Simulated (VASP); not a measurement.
Calculation: PBE GGA, VASP's PBE PAW potentials (set 64) (plane waves; VASP).

VASP input:

### POSCAR
```
ZrO2
1.0
  0.0000000000   2.4729949165   2.4729949165
  2.4729949165   0.0000000000   2.4729949165
  2.4729949165   2.4729949165   0.0000000000
Zr O
1 2
Cartesian
  0.0000000000   0.0000000000   0.0000000000
  1.2364974582   1.2364974582   1.2364974582
  3.7094923747   3.7094923747   3.7094923747
```

**KPOINTS**
```
kpoints
0
gamma
  8 8 8
```

**INCAR**
```
! general
SYSTEM =ZrO2
PREC   =Accurate
ENCUT  =620
LREAL  =.FALSE.
LASPH  =.TRUE.

! electronic loop
EDIFF  =1E-6
NELM   =100
ALGO   =Normal
LMAXMIX=4

! smearing
ISMEAR =0
SIGMA  =0.05

! functional
GGA    =PE

! ions
IBRION =2
NSW    =40
ISIF   =3
EDIFFG =-0.02
PSTRESS=300

! output
LWAVE  =.FALSE.
LCHARG =.FALSE.
```

POTCAR, in this order: Zr_sv O (PBE.64 set). Program: vasp_std.

Question: Estimate the energy per atom (σ→0) and band gap (on the k-mesh).

Answer: 
The energy per atom (σ→0) comes out as -9.430 eV/atom. The band gap (on the k-mesh) comes out as 3.58 eV.

### OSZICAR
```
...
DAV:   8    -0.282903867275E+02    0.13389E-01   -0.14013E-01  1224   0.412E+00    0.453E-01
DAV:   9    -0.282889196552E+02    0.14671E-02   -0.25421E-02  1144   0.107E+00    0.267E-01
DAV:  10    -0.282896894952E+02   -0.76984E-03   -0.61712E-03   984   0.780E-01    0.193E-01
DAV:  11    -0.282896370494E+02    0.52446E-04   -0.16560E-03  1192   0.365E-01    0.142E-01
DAV:  12    -0.282896057077E+02    0.31342E-04   -0.17890E-04  1000   0.117E-01    0.921E-03
DAV:  13    -0.282896061349E+02   -0.42713E-06   -0.21259E-05  1240   0.346E-02    0.520E-03
DAV:  14    -0.282896063531E+02   -0.21822E-06   -0.13874E-06   768   0.919E-03
   1 F= -.22625775E+02 E0= -.22625775E+02  d E =-.226258E+02
```

The compound is ZrO2 in the fluorite structure, the high-temperature cubic form, which is unstable at 0 K; the monoclinic form is the stable one at ambient pressure, and denser orthorhombic forms take over under high pressure. It was relaxed first under an external pressure of 30 GPa. With PSTRESS set, F and E0 in the last line of OSZICAR include the pressure–volume term and so are enthalpies; the energy per atom leaves that term out.
